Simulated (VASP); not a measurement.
These are PBEsol GGA, VASP's PBE PAW potentials (set 64) (plane waves; VASP) values and carry that method's errors.

Input for VASP

POSCAR:
```
Re
1.0
  0.0000000000   1.9396578608   1.9396578608
  1.9396578608   0.0000000000   1.9396578608
  1.9396578608   1.9396578608   0.0000000000
Re
1
Direct
  0.0000000000   0.0000000000   0.0000000000
```

KPOINTS:
```
k-points along high-symmetry lines
15
Line-mode
Reciprocal
  0.000000   0.000000   0.000000 ! GAMMA
  0.500000   0.000000   0.500000 ! X

  0.500000   0.000000   0.500000 ! X
  0.625000   0.250000   0.625000 ! U

  0.375000   0.375000   0.750000 ! K
  0.000000   0.000000   0.000000 ! GAMMA

  0.000000   0.000000   0.000000 ! GAMMA
  0.500000   0.500000   0.500000 ! L

  0.500000   0.500000   0.500000 ! L
  0.500000   0.250000   0.750000 ! W

  0.500000   0.250000   0.750000 ! W
  0.500000   0.000000   0.500000 ! X
```

**INCAR**
```
ENCUT = 400
LREAL = .FALSE.
SIGMA = 0.05   ! width (eV)
ISMEAR = 0   ! Gaussian
NELM = 100   ! most electronic steps
LCHARG = .FALSE.
SYSTEM = Re
ICHARG = 11   ! fixed density
EDIFF = 1E-7
LWAVE = .FALSE.
LMAXMIX = 6   ! l cut-off of mixed one-centre charges
LASPH = .TRUE.
PREC = Accurate
LORBIT = 11   ! lm-projected
GGA = PS
ALGO = Normal   ! blocked Davidson
```

POTCAR, in this order: Re (PBE.64 set). Program: vasp_std. Read from the step before: CHGCAR.

Output

OSZICAR:
```
       N       E                     dE             d eps       ncg     rms          rms(c)
DAV:   1    -0.423685061033E+01   -0.42369E+01   -0.31120E+03  2191   0.952E+02
DAV:   2    -0.136796280490E+02   -0.94428E+01   -0.89974E+01  1316   0.861E+01
DAV:   3    -0.139685362304E+02   -0.28891E+00   -0.28880E+00  2345   0.194E+01
DAV:   4    -0.139688064513E+02   -0.27022E-03   -0.27023E-03  1351   0.598E-01
DAV:   5    -0.139688111216E+02   -0.46703E-05   -0.46693E-05  2422   0.149E-01
DAV:   6    -0.139688111257E+02   -0.41259E-08   -0.51825E-08  1358   0.267E-03
   1 F= -.13968811E+02 E0= -.13968737E+02  d E =-.147924E-03
```

OUTCAR:
```
 val. band max:        8.5980283559   @ k =   0.1071   0.0000   0.1071

 cond. band min:       8.7211674489   @ k =   0.5714   0.1429   0.5714



 k-point     1 :       0.0000    0.0000    0.0000
  band No.  band energies     occupation
      1      -2.1327      2.00000
      2       6.1430      2.00000
      3       6.1430      2.00000
      4       6.1430      2.00000
      5       9.3700      0.00000
      6       9.3700      0.00000
      7      22.0509      0.00000

 k-point     2 :       0.0357    0.0000    0.0357
  band No.  band energies     occupation
      1      -2.0520      2.00000
      2       6.0667      2.00000
      3       6.1921      2.00000
      4       6.1921      2.00000
      5       9.2772      0.00000
      6       9.3969      0.00000
      7      22.2105      0.00000

 k-point     3 :       0.0714    0.0000    0.0714
  band No.  band energies     occupation
      1      -1.8131      2.00000
      2       5.8484      2.00000
      3       6.3387      2.00000
      4       6.3387      2.00000
      5       9.0093      0.00000
      6       9.4768      0.00000
      7      22.6777      0.00000

 k-point     4 :       0.1071    0.0000    0.1071
  band No.  band energies     occupation
      1      -1.4260      2.00000
      2       5.5162      2.00000
      3       6.5818      2.00000
      4       6.5818      2.00000
      5       8.5980      1.91387
      6       9.6074      0.00000
      7      23.4215      0.00000

 k-point     5 :       0.1429    0.0000    0.1429
  band No.  band energies     occupation
      1      -0.9098      2.00000
      2       5.1060      2.00000
      3       6.9193      2.00000
      4       6.9193      2.00000
      5       8.0938      2.00000
      6       9.7845      0.00000
      7      24.4008      0.00000

 k-point     6 :       0.1786    0.0000    0.1786
  band No.  band energies     occupation
      1      -0.2968      2.00000
      2       4.6536      2.00000
...
```

The density is held fixed in this step, so its total energy and stress have no physical meaning. Unless said otherwise, spin-orbit coupling is left out, though it shifts the bands of the heavy elements here.

The structure was generated: Re was put into the fcc type (Fm-3m), which need not be its known phase. It was relaxed first. It is a metal: bands cross the Fermi level, so the "val. band max" and "cond. band min" lines don't mark a gap. The occupations are set from the k-points on the path alone, not from a full mesh.
